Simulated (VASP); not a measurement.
VASP runs on AlPPt$_{5}$ (space group P4/mmm) share one base input (PBEsol GGA, plane waves, VASP's PBE PAW potentials (set 64)) and change the settings named in each case.

File KPOINTS:
```
Regular mesh
0
gamma
6 6 4
```

### POSCAR
```
AlPPt5
1
    3.9175900000     0.0000000000     0.0000000000
    0.0000000000     3.9175900000     0.0000000000
    0.0000000000     0.0000000000     6.8286100000
Al P Pt
1 1 5
Direct
  0.5000000000   0.5000000000   0.0000000000
  0.0000000000   0.0000000000   0.5000000000
  0.0000000000   0.5000000000   0.2870800000
  0.0000000000   0.5000000000   0.7129200000
  0.5000000000   0.0000000000   0.2870800000
  0.5000000000   0.0000000000   0.7129200000
  0.0000000000   0.0000000000   0.0000000000
```

INCAR:
```
# general
SYSTEM =AlPPt5
PREC   =Accurate
ENCUT  =300
LREAL  =.FALSE.
LASPH  =.TRUE.   # aspherical one-centre terms

# electronic loop
EDIFF  =1E-6
NELM   =100
ALGO   =Normal
LMAXMIX=6

# smearing
ISMEAR =-1   # Fermi-Dirac
SIGMA  =0.1

# functional
GGA    =PS   # PBEsol

# ions
ISIF   =2   # forces and stress, cell fixed

# output
LWAVE  =.FALSE.
LCHARG =.FALSE.
```

POTCAR, in this order: Al P Pt (PBE.64 set). Program: vasp_std.

```json
[
 {"change": "base run", "E(σ→0) (eV/atom)": "-7.0273", "pressure (GPa)": "-3.91", "−TS (eV)": "-0.0444"},
 {"change": "GGA removed, POTCAR Al P Pt (LDA.64 set)", "E(σ→0) (eV/atom)": "-7.4651", "pressure (GPa)": "-7.60", "−TS (eV)": "-0.0438"},
 {"change": "GGA_COMPAT = .FALSE., LNONCOLLINEAR = .TRUE., LSORBIT = .TRUE., MAGMOM = 0.0 0.0 0.0 0.0 0.0 0.0 0.0 0.0 0.0 0.0 0.0 0.0 0.0 0.0 0.0 0.0 0.0 0.0 0.0 0.0 0.0, program vasp_ncl", "E(σ→0) (eV/atom)": "-7.2637", "pressure (GPa)": "-3.88", "−TS (eV)": "-0.0424"},
 {"change": "KPOINTS 2×2×2 Γ-centred mesh", "E(σ→0) (eV/atom)": "-7.0428", "pressure (GPa)": "-5.20", "−TS (eV)": "-0.1400"}
]
```
 Energies of different potentials or functionals have different zeros.  Unless said otherwise, spin-orbit coupling is left out, though it shifts the bands of the heavy elements here. At 300 eV the pressure can carry a Pulay error.

Left out are runs that ran out of time, are held back, or changed the cell or the kind of run, fixed moments of cells without a moment, rows past the twelfth, gaps on odd meshes, pressures of charged cells and columns that move by less than the noise.

The structure comes from a computed database's AlPPt5 entry (P4/mmm); how it stands against other phases isn't given here. The cell was not relaxed at this level.
